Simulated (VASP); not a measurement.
Computed with MS2 meta-GGA, VASP's PBE PAW potentials (set 64) (plane waves; VASP 6.6.1).

The input files of a VASP run:

File KPOINTS:
```
Automatic mesh
0
Gamma
7 7 7
0 0 0
```

### POSCAR
```
CdF2
1.0
  0.0000000000   2.6950000000   2.6950000000
  2.6950000000   0.0000000000   2.6950000000
  2.6950000000   2.6950000000   0.0000000000
Cd F
1 2
Cart
  0.0000000000   0.0000000000   0.0000000000
  1.3475000000   1.3475000000   1.3475000000
  4.0425000000   4.0425000000   4.0425000000
```

**INCAR**
```
! general
SYSTEM  = CdF2
PREC    = Accurate
ENCUT   = 520   ! plane-wave cut-off (eV)
LREAL   = .False.
LASPH   = .True.   ! aspherical one-centre terms

! electronic loop
EDIFF   = 1E-6   ! SCF stop (eV)
NELM    = 100
ALGO    = Normal   ! blocked Davidson
LMAXMIX = 4   ! l cut-off of mixed one-centre charges
LMIXTAU = .True.

! smearing
ISMEAR  = 0
SIGMA   = 0.05

! functional
METAGGA = MS2

! ions
IBRION  = 2
NSW     = 60   ! most ionic steps
ISIF    = 3
EDIFFG  = -0.02

! output
LWAVE   = .False.
LCHARG  = .False.
```

POTCAR, in this order: Cd F (PBE.64 set). Program: vasp_std.

What VASP printed:

File OSZICAR:
```
       N       E                     dE             d eps       ncg     rms          rms(c)
DAV:   1     0.188411113947E+03    0.18841E+03   -0.15000E+04   696   0.149E+03
DAV:   2    -0.208081116523E+02   -0.20922E+03   -0.20233E+03   786   0.378E+02
DAV:   3    -0.301587158285E+02   -0.93506E+01   -0.93182E+01   743   0.917E+01
DAV:   4    -0.302041572586E+02   -0.45441E-01   -0.45423E-01   754   0.623E+00
DAV:   5    -0.302042470027E+02   -0.89744E-04   -0.89743E-04   716   0.282E-01    0.131E+01
DAV:   6    -0.129525921494E+02    0.17252E+02   -0.30910E+01   680   0.921E+01    0.113E+01
DAV:   7    -0.132133757250E+02   -0.26078E+00   -0.62138E+00   692   0.274E+01    0.892E+00
DAV:   8    -0.128093108903E+02    0.40406E+00   -0.19281E+00   680   0.202E+01    0.333E+00
DAV:   9    -0.130709415793E+02   -0.26163E+00   -0.66783E-01   680   0.106E+01    0.140E+00
DAV:  10    -0.130846535519E+02   -0.13712E-01   -0.30091E-01   682   0.774E+00    0.872E-01
DAV:  11    -0.130701020935E+02    0.14551E-01   -0.57664E-02   680   0.289E+00    0.249E-01
DAV:  12    -0.130664748260E+02    0.36273E-02   -0.12341E-02   680   0.142E+00    0.258E-01
DAV:  13    -0.130671563214E+02   -0.68150E-03   -0.99842E-04   736   0.450E-01    0.142E-01
DAV:  14    -0.130678357183E+02   -0.67940E-03   -0.41072E-04   683   0.320E-01    0.309E-02
DAV:  15    -0.130679713700E+02   -0.13565E-03   -0.36236E-04   700   0.262E-01    0.797E-03
DAV:  16    -0.130681083514E+02   -0.13698E-03   -0.54414E-05   692   0.103E-01    0.570E-03
DAV:  17    -0.130680953657E+02    0.12986E-04   -0.52508E-06   707   0.275E-02    0.528E-03
DAV:  18    -0.130681136232E+02   -0.18257E-04   -0.51086E-06   687   0.307E-02    0.112E-03
DAV:  19    -0.130681135703E+02    0.52904E-07   -0.21070E-07   354   0.601E-03
   1 F= -.13068114E+02 E0= -.13068114E+02  d E =-.130681E+02
       N       E                     dE             d eps       ncg     rms          rms(c)
DAV:   1    -0.131215867217E+02   -0.53473E-01   -0.11519E+00   684   0.134E+01    0.180E+00
DAV:   2    -0.130735192486E+02    0.48067E-01   -0.18742E-01   681   0.448E+00    0.421E-01
DAV:   3    -0.130699118240E+02    0.36074E-02   -0.13103E-02   682   0.180E+00    0.436E-01
DAV:   4    -0.130681938826E+02    0.17179E-02   -0.40945E-03   680   0.924E-01    0.299E-01
DAV:   5    -0.130657647199E+02    0.24292E-02   -0.19309E-02   680   0.172E+00    0.254E-01
DAV:   6    -0.130692861704E+02   -0.35215E-02   -0.95621E-03   680   0.124E+00    0.353E-02
DAV:   7    -0.130691003074E+02    0.18586E-03   -0.26899E-04   680   0.197E-01    0.330E-02
DAV:   8    -0.130691920021E+02   -0.91695E-04   -0.99240E-05   700   0.137E-01    0.775E-03
DAV:   9    -0.130692750086E+02   -0.83007E-04   -0.73720E-05   680   0.976E-02    0.925E-03
DAV:  10    -0.130692812994E+02   -0.62907E-05   -0.17417E-06   579   0.154E-02    0.833E-03
DAV:  11    -0.130692813520E+02   -0.52621E-07   -0.38612E-08   340   0.259E-03
   2 F= -.13069281E+02 E0= -.13069281E+02  d E =-.116778E-02
       N       E                     dE             d eps       ncg     rms          rms(c)
DAV:   1    -0.130727641876E+02   -0.34829E-02   -0.73431E-02   684   0.336E+00    0.448E-01
DAV:   2    -0.130698087909E+02    0.29554E-02   -0.11886E-02   681   0.113E+00    0.103E-01
DAV:   3    -0.130695061214E+02    0.30267E-03   -0.81986E-04   682   0.462E-01    0.105E-01
DAV:   4    -0.130694529172E+02    0.53204E-04   -0.24552E-04   680   0.225E-01    0.724E-02
DAV:   5    -0.130681391942E+02    0.13137E-02   -0.15142E-03   680   0.494E-01    0.585E-02
DAV:   6    -0.130694432214E+02   -0.13040E-02   -0.80271E-04   680   0.370E-01    0.110E-02
DAV:   7    -0.130694144448E+02    0.28777E-04   -0.19215E-05   696   0.501E-02    0.943E-03
DAV:   8    -0.130694406887E+02   -0.26244E-04   -0.15535E-05   680   0.556E-02    0.871E-04
DAV:   9    -0.130694402055E+02    0.48323E-06   -0.10116E-06   495   0.113E-02
   3 F= -.13069440E+02 E0= -.13069440E+02  d E =-.132664E-02
```

### OUTCAR
```
------------------------ aborting loop because EDIFF is reached ----------------------------------------
  FORCE on cell =-STRESS in cart. coord.  units (eV):
  Direction    XX          YY          ZZ          XY          YZ          ZX
  --------------------------------------------------------------------------------------
  Total       -0.0028992     -0.0028992     -0.0028992      0.0000000      0.0000000     -0.0000000
  in kB       -0.1174849     -0.1174849     -0.1174849      0.0000000      0.0000000     -0.0000000
  external PRESSURE =      -0.1174849 kB  Pullay stress =       0.0000000 kB
  volume of cell :       39.54
      direct lattice vectors                 reciprocal lattice vectors
     0.000000000  2.703896017  2.703896017    -0.184918354  0.184918354  0.184918354
     2.703896017 -0.000000000  2.703896017     0.184918354 -0.184918354  0.184918354
     2.703896017  2.703896017 -0.000000000     0.184918354  0.184918354 -0.184918354
 POSITION                                       TOTAL-FORCE (eV/Angst)
 -----------------------------------------------------------------------------------
      0.00000      0.00000     -0.00000        -0.000000      0.000000     -0.000000
      1.35195      1.35195      1.35195        -0.000000     -0.000000      0.000000
      4.05584      4.05584      4.05584         0.000000      0.000000     -0.000000
 -----------------------------------------------------------------------------------
    total drift:                                0.000000      0.000000      0.000000
  FREE ENERGIE OF THE ION-ELECTRON SYSTEM (eV)
  ---------------------------------------------------
  free  energy   TOTEN  =       -13.0694402055 eV

  energy  without entropy=      -13.0694402055  energy(sigma->0) =      -13.06944021

 reached required accuracy - stopping structural energy minimisation
```
(Selected blocks of OUTCAR.)

File CONTCAR:
```
CdF2
   1.00000000000000
     0.0000000000000000    2.7038960174840172    2.7038960174840172
     2.7038960174840172   -0.0000000000000000    2.7038960174840172
     2.7038960174840172    2.7038960174840172   -0.0000000000000000
  Cd              F
     1     2
Direct
     0.0000000000000000    0.0000000000000000    0.0000000000000000
     0.2500000000000000    0.2500000000000000    0.2500000000000000
     0.7500000000000000    0.7500000000000000    0.7500000000000000
```

The compound is CdF2 in the fluorite structure. This run relaxes it. Symmetry was kept, so distortions that lower it aren't found. The start is an ideal fluorite cell with a cubic lattice constant of 5.39 Å.
